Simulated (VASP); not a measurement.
Data:

```xyz
2
Lattice="0.0000 2.9998 2.9998 2.9998 0.0000 2.9998 2.9998 2.9998 0.0000" Properties=species:S:1:pos:R:3 pbc="T T T"
Hg     2.9998     5.9996     2.9998
S      1.4999     1.4999     1.4999
```

Computed with PBE GGA, VASP's PBE PAW potentials (set 64) (plane waves; VASP). Numerical set-up: 480 eV cut-off, 10×10×10 Γ-centred mesh, first-order Methfessel-Paxton smearing of 0.10 eV, potentials Hg S.

Each relaxation starts from this cell; other phases were not tried.

Problem. The cell is relaxed at 5 GPa. What happens?

Solution. The volume per atom goes from 26.99 to 24.89 Å³ (-7.8 %), and the cell becomes a = b = c = 5.840 Å, α = β = γ = 90.00°, space group F-43m.

Problem. The cell is relaxed at 10 GPa. What happens?

Solution. The volume per atom goes from 26.99 to 23.47 Å³ (-13.1 %), and the cell becomes a = 5.7260 Å, b = 5.7260 Å, c = 5.7260 Å, α = 90.00°, β = 90.00°, γ = 90.00°, space group F-43m.

Failed runs are left out, and for metals the shear rows, which the mesh's noise covers.

The compound is HgS in the zinc blende structure, metacinnabar; cinnabar is the stable form.
